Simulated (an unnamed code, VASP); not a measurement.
# SbSeBr (1T-SbSeBr, 1 layer) in two plane-wave programs

One calculation is typed for both programs; each brings its own data sets. How far apart do they land? Of the first pair: The structure shown is the start of the unnamed-code relaxation below; VASP solves that cell, so the two are compared at the walk's first step.

Method: plane waves, with VASP 6.6.1 beside it; PBE, in the unnamed code.

## (1) Set-up

The cell holds 3 atoms: 1 Br, 1 Sb and 1 Se. Cell: a = 4.120 Å, b = 4.120 Å, c = 17.907 Å, α = 90.0°, β = 90.0°, γ = 120.0°. Vacuum lies along c.

## (2) the unnamed code: relaxation, PBE

The unnamed code runs on its default PAW (the set named soft_2) files.

The two programs are compared at the cell with which this relaxation starts, whose forces are those of its first step.

The input, input.yaml:

```yaml
crystal:
  lattice:
    - [4.12, 0.0, 0.0]
    - [-2.06, 3.5680246636, 0.0]
    - [0.0, 0.0, 17.9069006329]
  atoms:
    - { symbol: Br, position: [0.6666666667, 0.3333333333, 0.418832949] }
    - { symbol: Sb, position: [0.0, 0.0, 0.503345584] }
    - { symbol: Se, position: [0.3333333333, 0.6666666667, 0.581167051] }
kpoints:
  mp_grid: { grid: [12, 12, 1] }
hamiltonian:
  xc: pbe
scf:
  occupations: { method: fermi_dirac, width: 0.05 }
  convergence: { dr2_threshold: 1.0e-08 }
efield:
  axis: 3
  dipole_correction: true
  ramp_position: 0.97
  ramp_width: 0.04
relax:
  f_tol: 0.01
  cell: { fix: [c, alpha, beta] }
output:
  write_potential: true
  write_density: true
  volumetric_format: npy
```

Command:

```sh
$ dft run input.yaml --threads 4 --pin off --max-ram 8192MiB --backend cpu --events-out ev --progress --plain --runs-dir out
```

Numbers of over 12 decimals in the logs are rounded to 6 here.

What it wrote:

```text
Warning: relax.cell: scf.convergence.dr2_threshold = 1e-8 eV is looser than the 3e-10 eV advised for a relaxation that steers and ends on the stress (1e-10 eV for each atom of the cell: 3). What an SCF threshold leaves in a stress goes as its square root, and in the free energy as the threshold itself, and one threshold admits the most on a small cell: [figures from the program's tests cut] Set scf.convergence.dr2_threshold to 3e-10 eV or tighter. The threshold is an SCF's pass mark: one that does not reach it within its budget of iterations ends unconverged, or closes short of it on a stop that the run arms, and scf.convergence.dr2_threshold's page says what that costs each kind of run
Engine: dft, aarch64-unknown-linux-gnu
Pseudopotentials: kind: paw
Pseudopotential: Br, paw, valence charge 7, recommended cutoff 420 eV (normal), Br.paw
Pseudopotential: Sb, paw, valence charge 15, recommended cutoff 420 eV (normal), Sb.paw
Pseudopotential: Se, paw, valence charge 16, recommended cutoff 420 eV (normal), Se.paw
Functional definition: PBE
  parameter kappa = 0.804
  parameter beta = 0.066725
  exchange = pbe_x(kappa = kappa, mu = beta*pi^2/3)
  correlation = pbe_c(beta = beta)
Crystal: 3 atoms, lattice volume = 263.236 Å³
Basis set: ecut = 420 eV, 5075 PW (Γ), exchange–correlation on 60×60×240 points (8 copies of the dense FFT grid, shifted against one another)
Bands: 23, of which v1, the nominal top of the filled ones, is band 19 counted from 1 (18 counted from 0)
Symmetry: 6 space group operations
Space group: P3m1 (ITA 156), of the structure as read, at distance tolerance 6.4e-5 Å
k-points: 19 of 144 (time reversal used)
Non-local potential: Br, projectors of the file, l = 0: 2, l = 1: 2, l = 2: 2
Non-local potential: Sb, projectors of the file, l = 0: 2, l = 1: 2, l = 2: 2, l = 3: 2
Non-local potential: Se, projectors of the file, l = 0: 2, l = 1: 2, l = 2: 3, l = 3: 1
PAW form: soft (Blöchl's): semilocal exchange-correlation on the pseudo side does not see the compensation charge
PAW one-centre angular grid: Br, 110 points (default); XC on 64 Gauss nodes
PAW one-centre angular grid: Sb, 590 points (default); XC on 64 Gauss nodes
PAW one-centre angular grid: Se, 590 points (default); XC on 64 Gauss nodes
Initial density: superposition of atomic densities (neutral atoms: chi_scale 0, normalization atom), corrected by the library's trained network
Initial wavefunctions: pseudopotential atomic-orbital guess
Functional: x = pbe(κ = 0.804, μ = 0.219515), c = pbe(β = 0.066725)
SCF iter   1: F=—  HF=-14737.680406 eV  |F-HF|=—  |Δ(HF+E_count)|=         —  Δρ=9.58e-4  dr2=4.75e-3  ethr=1.77e-3  p=-0.009 e·Å  D=-6.08e-3 V/Å  ΔV_dip=0.11 eV  dr2_dipole=4.24e-4  V_vac-E_F(+/−)=5.38/5.27 eV  ⟨swp⟩=8.2  Hψ=2383  notcnv=0
efield: sawtooth ramp at fractional position 0.9700 (set: `efield.ramp_position`, or a place that a band, a saddle search or an elastic batch's reference lends), width 0.0400; the density the first Hamiltonian is built on has a dipole p = -0.009 e·Å; the dipole correction subtracts the counter field D = -6.08e-3 V/Å, which shifts the + side's vacuum level by +0.11 eV against the − side's; the planar-averaged density in the ramp window peaks in size at 8.2e-6 e/Å³
preconditioner: auto → Resta (q_TF=auto, 1.976 Å⁻¹)  ε∞=2.0  [insulator: Δε(μ)=0.602 eV  Ē_g=9.573 eV  σ=0.050 eV  W_gap=0.99  n_scr=40 (ndim 8)  ℏωp=9.7 eV  f_vac=0.653  D(μ)=0.00/eV (n_scr^D=0)  ε∞_Penn≈2.0  vacuum switching on, ρ_ref=6.6e-3 e/Å³]
SCF iter   2: F=—  HF=-14737.681628 eV  |F-HF|=—  |Δ(HF+E_count)|=   1.22e-3  Δρ=5.91e-4  dr2=1.43e-3  ethr=1.25e-5  p=-0.018 e·Å  D=-1.26e-2 V/Å  ΔV_dip=0.23 eV  dr2_dipole=2.10e-5  V_vac-E_F(+/−)=5.49/5.26 eV  ⟨swp⟩=2.2  Hψ=935  notcnv=0
SCF iter   3: F=—  HF=-14737.682111 eV  |F-HF|=—  |Δ(HF+E_count)|=   4.83e-4  Δρ=3.27e-4  dr2=1.49e-3  ethr=3.77e-6  p=-0.017 e·Å  D=-1.14e-2 V/Å  ΔV_dip=0.20 eV  dr2_dipole=4.23e-4  V_vac-E_F(+/−)=5.48/5.27 eV  ⟨swp⟩=2.9  Hψ=734  notcnv=0
SCF iter   4: F=—  HF=-14737.682167 eV  |F-HF|=—  |Δ(HF+E_count)|=   5.59e-5  Δρ=2.09e-4  dr2=5.38e-4  ethr=3.77e-6  p=-0.022 e·Å  D=-1.54e-2 V/Å  ΔV_dip=0.28 eV  dr2_dipole=1.10e-4  V_vac-E_F(+/−)=5.52/5.24 eV  ⟨swp⟩=1.9  Hψ=527  notcnv=0
SCF iter   5: F=—  HF=-14737.682171 eV  |F-HF|=—  |Δ(HF+E_count)|=   4.18e-6  Δρ=8.04e-5  dr2=4.87e-5  ethr=1.42e-6  p=-0.021 e·Å  D=-1.47e-2 V/Å  ΔV_dip=0.26 eV  dr2_dipole=6.96e-6  V_vac-E_F(+/−)=5.52/5.25 eV  ⟨swp⟩=1.3  Hψ=475  notcnv=0
[...]
SCF iter   1: F=—  HF=-14738.044706 eV  |F-HF|=—  |Δ(HF+E_count)|=         —  Δρ=7.47e-5  dr2=1.03e-4  ethr=2.70e-7  p=0.038 e·Å  D=2.65e-2 V/Å  ΔV_dip=-0.47 eV  dr2_dipole=3.05e-5  V_vac-E_F(+/−)=5.10/5.58 eV  ⟨swp⟩=2.2  Hψ=2449  notcnv=0
[...]
Initial wavefunctions: pseudopotential atomic-orbital guess (no wavefunctions were taken with the density)
iter 1 solved again at ethr=1.65e-6 eV; its pass at ethr=3.10e-3 eV (dr2=6.28e-4 eV) is discarded
SCF iter   1: F=—  HF=-14738.044479 eV  |F-HF|=—  |Δ(HF+E_count)|=         —  Δρ=8.35e-6  dr2=3.03e-8  ethr=1.65e-6  p=0.039 e·Å  D=2.71e-2 V/Å  ΔV_dip=-0.49 eV  dr2_dipole=9.03e-12  V_vac-E_F(+/−)=5.10/5.58 eV  ⟨swp⟩=3.0  Hψ=3419  notcnv=0
efield: sawtooth ramp at fractional position 0.9700 (set: `efield.ramp_position`, or a place that a band, a saddle search or an elastic batch's reference lends), width 0.0400; the density the first Hamiltonian is built on has a dipole p = 0.039 e·Å; the dipole correction subtracts the counter field D = 2.71e-2 V/Å, which shifts the + side's vacuum level by -0.49 eV against the − side's; the planar-averaged density in the ramp window peaks in size at 7.3e-6 e/Å³
eigensolver tolerance schedule: the retry pair's looser diagonalisation over-reported the residual by 20691.50 of it (diagonalisation noise at an unbounded share of the residual, at the tolerance the schedule requests for it); recorded, not acted on — ethr = c·dr2/N_el stays at c = 1.0e-1
preconditioner: auto → Resta (q_TF=auto, 1.983 Å⁻¹)  ε∞=2.2  [insulator: Δε(μ)=1.223 eV  Ē_g=8.989 eV  σ=0.050 eV  W_gap=1.00  n_scr=40 (ndim 8)  ℏωp=9.8 eV  f_vac=0.627  D(μ)=0.00/eV (n_scr^D=0)  ε∞_Penn≈2.2  vacuum switching on, ρ_ref=5.9e-3 e/Å³]
SCF iter   2: F=—  HF=-14738.044486 eV  |F-HF|=—  |Δ(HF+E_count)|=   6.98e-6  Δρ=4.96e-6  dr2=1.32e-8  ethr=7.98e-11  p=0.039 e·Å  D=2.71e-2 V/Å  ΔV_dip=-0.49 eV  dr2_dipole=3.13e-10  V_vac-E_F(+/−)=5.10/5.58 eV  ⟨swp⟩=4.1  Hψ=1322  notcnv=0
SCF iter   3: F=—  HF=-14738.044486 eV  |F-HF|=—  |Δ(HF+E_count)|=   2.31e-8  Δρ=1.99e-6  dr2=1.14e-8  ethr=2.63e-11  p=0.039 e·Å  D=2.71e-2 V/Å  ΔV_dip=-0.49 eV  dr2_dipole=2.68e-9  V_vac-E_F(+/−)=5.10/5.58 eV  ⟨swp⟩=12.4  Hψ=3335  notcnv=0
SCF iter   4: F=—  HF=-14738.044487 eV  |F-HF|=—  |Δ(HF+E_count)|=   4.72e-9  Δρ=1.26e-6  dr2=1.65e-8  ethr=2.63e-11  p=0.039 e·Å  D=2.71e-2 V/Å  ΔV_dip=-0.49 eV  dr2_dipole=5.02e-9  V_vac-E_F(+/−)=5.10/5.58 eV  ⟨swp⟩=8.4  Hψ=2525  notcnv=0
SCF iter   5: F=-14738.044486 eV  HF=-14738.044486 eV  |F-HF|=5.06e-10  |Δ(HF+E_count)|=  9.70e-10  Δρ=4.61e-7  dr2=6.90e-10  ethr=2.63e-11  p=0.039 e·Å  D=2.71e-2 V/Å  ΔV_dip=-0.49 eV  dr2_dipole=1.66e-10  V_vac-E_F(+/−)=5.10/5.58 eV  ⟨swp⟩=7.0  Hψ=2341  notcnv=0
SCF 7 converged in 5 iterations: F = -14738.044486 eV  dr2 = 6.90e-10
relax step   7: F+E_penalty+E_count = -14738.04448650 eV  Δ(F+E_penalty+E_count) = +2.109e-4 eV  max|allowed force component| = 1.788e-3 eV/Å  Δτ_max = 0.0000 Å  P = +0.002 GPa  Ω = 257.887 Å³  fix = [c, alpha, beta]  reactions: c +0.003 GPa  stress off target by 9.11e-4 GPa on what of the cell is left free  SCF on the basis re-selected at this cell (its energy is not comparable with the rows above)  (5 SCF iters)
basis re-selected at this cell: Δ(F+E_penalty+E_count) = +2.109e-4 eV, ΔP = -0.000 GPa vs the last step (what re-selecting the basis moved, of the pressure what is left beyond the Pulay correction that the steps carried, after the strain that the cell walked since its last selection, with what the two solves' SCF thresholds leave and, on support functions, any second-order correction that the steps lacked; it is no m [...]
SCF converged after 5 iterations
Free energy (F): -14738.044486 eV
Harris-Foulkes:  -14738.044486 eV  (|F-HF|=5.06e-10)
Internal energy: -14738.044486 eV  (E = F + TS)
E sigma→0 (E₀):  -14738.044486 eV
Entropy (-TS):   -0.000000 eV (-0.000 meV/atom)
Fermi energy:    -1.202566 eV
Dipole field:    D = 0.027089 V/Å  (p = 0.038606 e·Å, saw-weighted, corrected)
Work function:   Φ+ = 5.0990 eV   Φ− = 5.5841 eV
Levels:          The Fermi level and band energies are counted from a zero that moves with the ramp; work functions are not
--- Per-component energies (eV) ---
  E_band       = -926.143549
  E_kinetic    = 455.356623
  E_local      = -19421.155124  (includes V_loc(G=0)·N_el)
  E_nonlocal   = -164.802826
  E_hartree    = 9391.908622
  E_xc         = -505.668663
  E_vxc        = -295.801665  (∫ρ·V_xc dr)
  E_paw        = -8731.001236  (= ΣΔE_a)
  E_vpaw       = -282.924752  (= ΣTr[D̂ρ^β])
  E_aug_tail   = -0.000595  (compensation charges beyond the density's cutoff)
  E_efield     = 0.000523  (sawtooth field / dipole correction)
  E_vefield    = -0.631808  (∫n·V_field dr)
  E_ewald      = 4237.318190
  E_smearing   = -0.000000  (= −TS)
  E_closure    = 0.000000  (closes the sum)
  Σ components = -14738.044486   (vs F -14738.044486, Δ=0.00e0)
--- Forces (eV/Å), atoms counted from 1 ---
  atom   1  Br     0.00000000    -0.00000000    -0.00178969
  atom   2  Sb    -0.00000000    -0.00000000     0.00070176
  atom   3  Se     0.00000000     0.00000000     0.00108378
  max |Σ_I F_I| component: 4.14e-6 eV/Å
--- Stress (GPa, compression-positive) ---
        0.000911       0.000000      -0.000000
        0.000000       0.000911      -0.000000
       -0.000000      -0.000000       0.003060
  P = ⅓ Tr σ = 0.0016 GPa (0.016 kbar)
--- Band table (eV; the first three rows and the last of 19) ---
  k-point 0: bands = [... 15 lower, -3.5098, -3.0264, -3.0264, -2.3246, -0.6645, 0.5026, 0.5026, 3.4428]
  k-point 1: bands = [... 15 lower, -3.6442, -3.2986, -3.0152, -2.0608, -0.3589, 0.4782, 0.6147, 3.5431]
  k-point 2: bands = [... 15 lower, -3.9335, -3.5193, -3.0375, -1.9003, -0.0371, 0.8273, 0.8821, 3.7582]
  k-point 18: bands = [... 15 lower, -5.4178, -3.6804, -3.4395, -2.2473, 1.1278, 1.5192, 2.0491, 5.4496]
--- Relaxed structure (6 steps of the walk, 6 accepted, 1 SCFs on fresh bases) ---
  F+E_penalty+E_count = -14738.04448650 eV   max|allowed force component| = 1.788e-3 eV/Å   (the final SCF, on the basis selected at the relaxed cell)
  cell:  # Å, volume = 257.8868 Å³
    - [4.077923, 0.0, 0]
    - [-2.038962, 3.531585, 0]
    - [0, 0, 17.9069006329]
  atoms:
    - { symbol: Br, position: [0.666667, 0.333333, 0.402350] }
    - { symbol: Sb, position: [2.438163987436116e-18, 0, 0.507721] }
    - { symbol: Se, position: [0.333333, 0.666667, 0.593274] }
```

Elapsed: 14 s, on 4 threads of Arm Neoverse V2, shared host; peak memory 0.61 GiB.

## (3) VASP: single point, PBE, start cell, pair 1

The same cell, functional, mesh and smearing now go to VASP, with its own data sets.

Lines of VASP's logs that name or quote its potential files are left out.

The input, INCAR:

```
PREC = Accurate
ENCUT = 520
EDIFF = 1E-7
ISMEAR = -1
SIGMA = 0.05
LREAL = False
LASPH = True
NELM = 80
ALGO = Normal
ISIF = 2
LWAVE = False
LCHARG = False
LDIPOL = True
IDIPOL = 3
DIPOL = 0.5 0.5 0.501
GGA = PE
NBANDS = 16
```

The input, POSCAR:

```
SbSeBr
1.0
    4.1200000000      0.0000000000      0.0000000000
   -2.0600000000      3.5680246636      0.0000000000
    0.0000000000      0.0000000000     17.9069006329
Br Sb Se
1 1 1
Direct
    0.6666666667      0.3333333333      0.4188329490
    0.0000000000      0.0000000000      0.5033455840
    0.3333333333      0.6666666667      0.5811670510
```

The input, KPOINTS:

```
regular mesh
0
Gamma
  12 12 1
```

The projector-augmented-wave data sets are Br, Sb and Se (PBE family, release 64).

Command:

```sh
$ mpirun -np 1 vasp_std > vasp.out
```

What it wrote:

```text
[banner, memory and clock lines left out]
POSCAR found type information on POSCAR BrSbSe
 POSCAR found :  3 types and       3 ions
 LDA part: xc-table for (Slater+PW92), standard interpolation
 POSCAR, INCAR and KPOINTS ok, starting setup
 FFT: planning ... GRIDC
 FFT: planning ... GRID_SOFT
 FFT: planning ... GRID
 WAVECAR not read
 entering main loop
N       E                     dE             d eps       ncg     rms          rms(c)
DAV:   1     0.132359287979E+03    0.13236E+03   -0.56698E+03   608   0.801E+02
DAV:   2     0.635399357177E+01   -0.12601E+03   -0.11923E+03   992   0.144E+02
DAV:   3    -0.102024102410E+02   -0.16556E+02   -0.16405E+02   784   0.634E+01
DAV:   4    -0.105612648577E+02   -0.35885E+00   -0.35859E+00   784   0.114E+01
DAV:   5    -0.105661012072E+02   -0.48363E-02   -0.48361E-02   800   0.137E+00    0.571E+00
DAV:   6    -0.102322371112E+02    0.33386E+00   -0.77563E-01   824   0.440E+00    0.384E+00
DAV:   7    -0.102310562531E+02    0.11809E-02   -0.31832E-01   784   0.320E+00    0.126E+00
DAV:   8    -0.102273913145E+02    0.36649E-02   -0.97903E-02   744   0.168E+00    0.421E-01
DAV:   9    -0.102261443057E+02    0.12470E-02   -0.84176E-03   792   0.575E-01    0.261E-01
DAV:  10    -0.102264633684E+02   -0.31906E-03   -0.12368E-03   824   0.195E-01    0.940E-02
DAV:  11    -0.102265375838E+02   -0.74215E-04   -0.22277E-04   824   0.821E-02    0.311E-02
DAV:  12    -0.102266022067E+02   -0.64623E-04   -0.41235E-05   776   0.391E-02    0.575E-03
DAV:  13    -0.102266280463E+02   -0.25840E-04   -0.43719E-06   832   0.118E-02    0.386E-03
DAV:  14    -0.102266838795E+02   -0.55833E-04   -0.92110E-06   776   0.125E-02    0.322E-03
DAV:  15    -0.102266876574E+02   -0.37779E-05   -0.23468E-07   760   0.239E-03    0.145E-03
DAV:  16    -0.102267065124E+02   -0.18855E-04   -0.24015E-06   752   0.454E-03    0.851E-04
DAV:  17    -0.102267122383E+02   -0.57259E-05   -0.82803E-07   744   0.257E-03    0.527E-04
DAV:  18    -0.102267134323E+02   -0.11941E-05   -0.12943E-07   696   0.121E-03    0.237E-04
DAV:  19    -0.102267138091E+02   -0.37674E-06   -0.55748E-08   616   0.659E-04    0.177E-04
DAV:  20    -0.102267138485E+02   -0.39433E-07   -0.12812E-08   608   0.337E-04
   1 F= -.10226714E+02 E0= -.10226670E+02  d E =-.869734E-04
```

[end of part 1 of 2]

[Lines on the potential files, build, host, timing and source positions are cut from VASP's logs without a mark.]

[Logs are printed without paths, hosts, clocks, repeated set-up lines and the standing remarks that a program may print on its own settings, such as how far it seeks lower states.]

[Hosts, paths, dates, database ids (printed as entryN), source tags and the programs' standing remarks are cut or masked in the printed files.]

[VASP runs that did not converge can be left out without a line of their own.]
